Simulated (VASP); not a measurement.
Calculation: PBE GGA, VASP's PBE PAW potentials (set 64) (plane waves; VASP 6.6.1).

VASP input:

**INCAR**
```
IBRION = 2
ENCUT = 350   ! plane-wave cut-off (eV)
LREAL = Auto
ISIF = 2   ! forces and stress, cell fixed
LWAVE = .TRUE.
ISPIN = 2
MAGMOM = 0.7 0.7 0.7 0.7 0.0 0.0 0.0 0.0
NSW = 70
LORBIT = 10
SIGMA = 0.1   ! width (eV)
EDIFF = 1E-5   ! SCF stop (eV)
LCHARG = .FALSE.
SYSTEM = Cu on Ni
LASPH = .TRUE.   ! aspherical one-centre terms
ALGO = Normal   ! blocked Davidson
PREC = Normal
IDIPOL = 3
EDIFFG = -0.03   ! ionic stop
ISMEAR = 1   ! Methfessel-Paxton
NELMIN = 4
GGA = PE   ! PBE
NELM = 100
LMAXMIX = 4   ! l cut-off of mixed one-centre charges
SYMPREC = 1E-4
DIPOL = 0.5 0.5 0.5
LDIPOL = .TRUE.
```

**KPOINTS**
```
Automatic mesh
0
Gamma
11 11 1
0 0 0
```

### POSCAR
```
Cu on Ni
1
    2.5526550000     0.0000000000     0.0000000000
   -1.2763280000     2.2106640000     0.0000000000
    0.0000000000     0.0000000000    29.5495220000
Ni Cu
4 4
Direct
  0.0000000000   0.0000000000   0.2538110000
  0.6666670000   0.3333330000   0.3225860000
  0.3333330000   0.6666670000   0.3913620000
  0.0000000000   0.0000000000   0.4601370000
  0.3333330000   0.6666670000   0.5345880000
  0.6666670000   0.3333330000   0.6051220000
  0.0000000000   0.0000000000   0.6756550000
  0.3333330000   0.6666670000   0.7461890000
```

POTCAR, in this order: Ni Cu (PBE.64 set). Program: vasp_std.

Output of the run:

File OUTCAR:
```
 ion  position               nearest neighbor table
   1  0.000  0.000  0.254-   2 2.51   2 2.51   2 2.51
   2  0.667  0.333  0.323-   1 2.51   1 2.51   1 2.51   3 2.51   3 2.51   3 2.51
   3  0.333  0.667  0.391-   4 2.51   4 2.51   4 2.51   2 2.51   2 2.51   2 2.51
   4  0.000  0.000  0.460-   3 2.51   3 2.51   3 2.51   5 2.65   5 2.65   5 2.65
   5  0.333  0.667  0.535-   6 2.55   6 2.55   6 2.55   4 2.65   4 2.65   4 2.65
   6  0.667  0.333  0.605-   7 2.55   7 2.55   7 2.55   5 2.55   5 2.55   5 2.55
   7  0.000  0.000  0.676-   6 2.55   6 2.55   6 2.55   8 2.55   8 2.55   8 2.55
   8  0.333  0.667  0.746-   7 2.55   7 2.55   7 2.55
  LATTYP: Found a hexagonal cell.
 ALAT       =     2.5526550000
 C/A-ratio  =    11.5759951893
 Subroutine PRICEL returns:
 Original cell was already a primitive cell.
 Subroutine GETGRP returns: Found  6 space group operations
The static configuration has the point symmetry C_3v.
The dynamic configuration has the point symmetry C_3v.
The overall configuration has the point symmetry C_3v.
 Subroutine INISYM returns: Found  6 space group operations
 Subroutine IBZKPT returns following result:
 Found     16 irreducible k-points:

 Following reciprocal coordinates:
            Coordinates               Weight
  0.000000  0.000000  0.000000      1.000000
...
```

### OSZICAR
```
...
DAV:   2    -0.356296865986E+02   -0.28985E-01   -0.22841E-01  5800   0.513E+00    0.349E+00
DAV:   3    -0.356096317075E+02    0.20055E-01   -0.28254E-01  4664   0.469E+00    0.126E+00
DAV:   4    -0.356052886985E+02    0.43430E-02   -0.90175E-02  6034   0.518E+00    0.623E-01
DAV:   5    -0.356040819609E+02    0.12067E-02   -0.23977E-02  5797   0.296E+00    0.502E-01
DAV:   6    -0.356033264092E+02    0.75555E-03   -0.10469E-02  5660   0.197E+00    0.240E-01
DAV:   7    -0.356030852192E+02    0.24119E-03   -0.20503E-03  5729   0.852E-01    0.154E-01
DAV:   8    -0.356030718563E+02    0.13363E-04   -0.11426E-03  5443   0.766E-01    0.957E-02
DAV:   9    -0.356029955480E+02    0.76308E-04   -0.11473E-03  5922   0.966E-01    0.464E-02
DAV:  10    -0.356029574241E+02    0.38124E-04   -0.28249E-04  4360   0.529E-01    0.575E-02
DAV:  11    -0.356029543027E+02    0.31214E-05   -0.40766E-05  2421   0.188E-01
  13 F= -.35602954E+02 E0= -.35602792E+02  d E =-.160140E-02  mag=     2.3159
       N       E                     dE             d eps       ncg     rms          rms(c)
DAV:   1    -0.355942509133E+02    0.87065E-02   -0.66958E+00  3324   0.118E+01    0.492E-01
DAV:   2    -0.357372301886E+02   -0.14298E+00   -0.10799E+00  5604   0.105E+01    0.742E+00
DAV:   3    -0.356318086391E+02    0.10542E+00   -0.12003E+00  4577   0.113E+01    0.251E+00
DAV:   4    -0.356150942790E+02    0.16714E-01   -0.39131E-01  6028   0.109E+01    0.123E+00
DAV:   5    -0.356104190762E+02    0.46752E-02   -0.12182E-01  5790   0.703E+00    0.114E+00
DAV:   6    -0.356052152562E+02    0.52038E-02   -0.59514E-02  5706   0.450E+00    0.524E-01
DAV:   7    -0.356045194150E+02    0.69584E-03   -0.85349E-03  5650   0.163E+00    0.345E-01
DAV:   8    -0.356041876958E+02    0.33172E-03   -0.37373E-03  5503   0.110E+00    0.170E-01
DAV:   9    -0.356043647383E+02   -0.17704E-03   -0.55369E-03  5885   0.196E+00    0.163E-01
DAV:  10    -0.356038998399E+02    0.46490E-03   -0.21438E-03  6124   0.142E+00    0.135E-01
DAV:  11    -0.356038832766E+02    0.16563E-04   -0.19468E-04  4933   0.419E-01    0.985E-02
DAV:  12    -0.356038492730E+02    0.34004E-04   -0.18383E-04  2324   0.273E-01    0.223E-02
DAV:  13    -0.356038604722E+02   -0.11199E-04   -0.23548E-05  2136   0.737E-02    0.250E-02
DAV:  14    -0.356038810904E+02   -0.20618E-04   -0.45911E-05  2051   0.838E-02    0.349E-02
DAV:  15    -0.356039067227E+02   -0.25632E-04   -0.19418E-05  2004   0.936E-02    0.419E-02
DAV:  16    -0.356039196749E+02   -0.12952E-04   -0.82092E-06  1906   0.437E-02    0.261E-02
DAV:  17    -0.356039496953E+02   -0.30020E-04   -0.61803E-06  1962   0.453E-02    0.158E-02
DAV:  18    -0.356039870337E+02   -0.37338E-04   -0.34324E-06  1931   0.380E-02    0.185E-02
DAV:  19    -0.356040445743E+02   -0.57541E-04   -0.18184E-05  2089   0.688E-02    0.107E-02
DAV:  20    -0.356041197870E+02   -0.75213E-04   -0.67321E-06  2120   0.187E-02    0.179E-02
DAV:  21    -0.356041568468E+02   -0.37060E-04   -0.78203E-06  2037   0.383E-02    0.276E-03
DAV:  22    -0.356041728764E+02   -0.16030E-04   -0.12212E-06  1882   0.108E-02    0.199E-03
DAV:  23    -0.356041891451E+02   -0.16269E-04   -0.91581E-07  1853   0.126E-02    0.561E-03
DAV:  24    -0.356042018025E+02   -0.12657E-04   -0.54981E-07  1848   0.985E-03    0.263E-03
DAV:  25    -0.356042153887E+02   -0.13586E-04   -0.41527E-07  1869   0.336E-03    0.248E-03
DAV:  26    -0.356042234736E+02   -0.80848E-05   -0.14302E-07  1831   0.336E-03
  14 F= -.35604223E+02 E0= -.35603915E+02  d E =-.287057E-02  mag=     2.2946
       N       E                     dE             d eps       ncg     rms          rms(c)
DAV:   1    -0.356049864249E+02   -0.77104E-03   -0.13663E-01  3303   0.170E+00    0.660E-02
DAV:   2    -0.356053534583E+02   -0.36703E-03   -0.29345E-03  5168   0.573E-01    0.249E-01
DAV:   3    -0.356055649413E+02   -0.21148E-03   -0.48290E-03  3957   0.905E-01    0.367E-01
DAV:   4    -0.356054298034E+02    0.13514E-03   -0.62992E-03  4189   0.947E-01    0.323E-01
DAV:   5    -0.356052413886E+02    0.18841E-03   -0.12214E-03  3457   0.328E-01    0.714E-02
DAV:   6    -0.356052338372E+02    0.75513E-05   -0.57637E-04  2376   0.495E-01    0.652E-02
DAV:   7    -0.356052308131E+02    0.30241E-05   -0.36062E-04  2719   0.407E-01    0.686E-02
DAV:   8    -0.356052075612E+02    0.23252E-04   -0.13441E-04  2369   0.228E-01    0.282E-02
DAV:   9    -0.356052175805E+02   -0.10019E-04   -0.47392E-05  2151   0.192E-01    0.395E-02
DAV:  10    -0.356052041351E+02    0.13445E-04   -0.60036E-05  1995   0.199E-01    0.665E-03
DAV:  11    -0.356052063709E+02   -0.22358E-05   -0.86213E-06  1858   0.590E-02
  15 F= -.35605206E+02 E0= -.35604849E+02  d E =-.982897E-03  mag=     2.2945
       N       E                     dE             d eps       ncg     rms          rms(c)
DAV:   1    -0.356050683716E+02    0.13576E-03   -0.60647E-01  3276   0.357E+00    0.138E-01
DAV:   2    -0.356065477424E+02   -0.14794E-02   -0.12282E-02  4986   0.115E+00    0.465E-01
DAV:   3    -0.356062662581E+02    0.28148E-03   -0.76677E-03  3617   0.126E+00    0.319E-01
DAV:   4    -0.356062066013E+02    0.59657E-04   -0.20258E-03  4210   0.766E-01    0.142E-01
DAV:   5    -0.356063019491E+02   -0.95348E-04   -0.31620E-03  4496   0.107E+00    0.261E-01
DAV:   6    -0.356060700729E+02    0.23188E-03   -0.11190E-03  3393   0.360E-01    0.770E-02
DAV:   7    -0.356061634972E+02   -0.93424E-04   -0.12028E-03  3539   0.770E-01    0.132E-01
DAV:   8    -0.356060445862E+02    0.11891E-03   -0.60650E-04  3855   0.501E-01    0.574E-02
DAV:   9    -0.356061115349E+02   -0.66949E-04   -0.38942E-04  3214   0.553E-01    0.103E-01
DAV:  10    -0.356060257246E+02    0.85810E-04   -0.33779E-04  2743   0.488E-01    0.292E-02
DAV:  11    -0.356060297554E+02   -0.40308E-05   -0.31884E-05  1975   0.126E-01
  16 F= -.35606030E+02 E0= -.35605569E+02  d E =-.180628E-02  mag=     2.2943
       N       E                     dE             d eps       ncg     rms          rms(c)
DAV:   1    -0.356060353507E+02   -0.96260E-05   -0.55364E-04  3368   0.119E-01    0.129E-02
DAV:   2    -0.356065787902E+02   -0.54344E-03   -0.33651E-03  2637   0.699E-01    0.438E-01
DAV:   3    -0.356060043442E+02    0.57445E-03   -0.29555E-03  2536   0.636E-01    0.256E-02
DAV:   4    -0.356060383745E+02   -0.34030E-04   -0.52348E-05  2135   0.128E-01    0.281E-02
DAV:   5    -0.356060468061E+02   -0.84317E-05   -0.73606E-05  1926   0.192E-01
  17 F= -.35606047E+02 E0= -.35605591E+02  d E =-.182333E-02  mag=     2.2942
       N       E                     dE             d eps       ncg     rms          rms(c)
DAV:   1    -0.356061038722E+02   -0.65498E-04   -0.17947E-02  3336   0.632E-01    0.357E-02
DAV:   2    -0.356064502692E+02   -0.34640E-03   -0.18404E-03  5306   0.659E-01    0.294E-01
DAV:   3    -0.356061296024E+02    0.32067E-03   -0.16271E-03  4215   0.738E-01    0.641E-02
DAV:   4    -0.356062039329E+02   -0.74330E-04   -0.87963E-04  2582   0.424E-01    0.158E-01
DAV:   5    -0.356061904128E+02    0.13520E-04   -0.33776E-04  2769   0.255E-01    0.779E-02
DAV:   6    -0.356061322271E+02    0.58186E-04   -0.28796E-04  2252   0.355E-01    0.194E-02
DAV:   7    -0.356061379904E+02   -0.57633E-05   -0.27032E-05  2076   0.769E-02
  18 F= -.35606138E+02 E0= -.35605683E+02  d E =-.911842E-04  mag=     2.2941
       N       E                     dE             d eps       ncg     rms          rms(c)
DAV:   1    -0.356061628557E+02   -0.30629E-04   -0.37628E-02  3297   0.896E-01    0.475E-02
DAV:   2    -0.356076221543E+02   -0.14593E-02   -0.74179E-03  6267   0.172E+00    0.413E-01
DAV:   3    -0.356068854339E+02    0.73672E-03   -0.14294E-02  6031   0.206E+00    0.560E-01
DAV:   4    -0.356062087465E+02    0.67669E-03   -0.50580E-03  4876   0.683E-01    0.656E-02
DAV:   5    -0.356062841950E+02   -0.75448E-04   -0.56044E-04  3914   0.447E-01    0.109E-01
DAV:   6    -0.356062128630E+02    0.71332E-04   -0.49612E-04  3160   0.459E-01    0.254E-02
DAV:   7    -0.356062204111E+02   -0.75480E-05   -0.60405E-05  2489   0.166E-01
  19 F= -.35606220E+02 E0= -.35605770E+02  d E =-.173605E-03  mag=     2.2938
```

**OUTCAR**
```
------------------------ aborting loop because EDIFF is reached ----------------------------------------
  FORCE on cell =-STRESS in cart. coord.  units (eV):
  Direction    XX          YY          ZZ          XY          YZ          ZX
  --------------------------------------------------------------------------------------
  Total       -3.4706538     -3.4706535     -0.2739719      0.0000008      0.0000000      0.0000000
  in kB      -33.3469831    -33.3469808     -2.6323959      0.0000075      0.0000000      0.0000000
  external PRESSURE =     -23.1087866 kB  Pullay stress =       0.0000000 kB
  volume of cell :      166.75
      direct lattice vectors                 reciprocal lattice vectors
     2.552655000  0.000000000  0.000000000     0.391748983  0.226176477  0.000000000
    -1.276328000  2.210664000  0.000000000     0.000000000  0.452352777  0.000000000
     0.000000000  0.000000000 29.549522000     0.000000000  0.000000000  0.033841495
 POSITION                                       TOTAL-FORCE (eV/Angst)
 -----------------------------------------------------------------------------------
      0.00000      0.00000      7.65730         0.000000     -0.000000     -0.000944
      1.27633      0.73689      9.62382         0.000000     -0.000000      0.001550
     -0.00000      1.47378     11.61289         0.000000     -0.000000      0.013559
      0.00000      0.00000     13.61369         0.000000     -0.000000      0.007396
     -0.00000      1.47378     15.68448        -0.000000      0.000000     -0.007103
      1.27633      0.73689     17.79391         0.000000      0.000000     -0.005734
      0.00000      0.00000     19.90390         0.000000     -0.000000     -0.005435
     -0.00000      1.47378     21.99636        -0.000000      0.000000     -0.003288
 -----------------------------------------------------------------------------------
    total drift:                                0.000183     -0.000053     -0.022853
  FREE ENERGIE OF THE ION-ELECTRON SYSTEM (eV)
  ---------------------------------------------------
  free  energy   TOTEN  =       -35.6062204111 eV

  energy  without entropy=      -35.6048694750  energy(sigma->0) =      -35.60577010

 total charge

# of ion       s       p       d       tot
------------------------------------------
    1        0.476   0.351   8.294   9.121
    2        0.482   0.472   8.299   9.254
    3        0.483   0.465   8.292   9.240
    4        0.471   0.442   8.317   9.230
    5        0.449   0.384   9.165   9.998
    6        0.444   0.374   9.171   9.989
    7        0.444   0.372   9.175   9.992
    8        0.453   0.292   9.183   9.927
--------------------------------------------------
tot          3.702   3.152  69.897  76.751

 magnetization (x)

# of ion       s       p       d       tot
------------------------------------------
    1       -0.006  -0.023   0.691   0.662
    2       -0.008  -0.028   0.687   0.650
    3       -0.006  -0.024   0.642   0.611
    4       -0.006  -0.020   0.480   0.454
    5       -0.000  -0.007   0.003  -0.004
    6        0.000   0.000  -0.002  -0.001
    7       -0.001  -0.002  -0.000  -0.003
    8        0.002  -0.001   0.003   0.004
--------------------------------------------------
tot         -0.026  -0.105   2.505   2.374

 reached required accuracy - stopping structural energy minimisation
```
(Selected blocks of OUTCAR.)

### CONTCAR
```
Cu on Ni
   1.00000000000000
     2.5526550000000001    0.0000000000000000    0.0000000000000000
    -1.2763279999999999    2.2106640000000000    0.0000000000000000
     0.0000000000000000    0.0000000000000000   29.5495219999999996
  Ni              Cu
     4     4
Direct
     0.0000000000000000    0.0000000000000000    0.2591344088979249
     0.6666669999999968    0.3333330000000032    0.3256843987093426
     0.3333330000000032    0.6666669999999968    0.3929974707054846
     0.0000000000000000    0.0000000000000000    0.4607076892540362
     0.3333330000000032    0.6666669999999968    0.5307861423622990
     0.6666669999999968    0.3333330000000032    0.6021724990777235
     0.0000000000000000    0.0000000000000000    0.6735778321035345
     0.3333330000000032    0.6666669999999968    0.7443895588896594
```

The cell is a slab of four Ni and four Cu layers with vacuum. The copper layers stack in the reverse order to the nickel: layers 3 and 5 sit at the same lateral site, so the contact is a twin boundary at the last Ni layer, not continued fcc stacking. Both metals share copper's in-plane lattice, held fixed, so the nickel is stretched in plane and its moments and layer spacings are those of strained nickel.
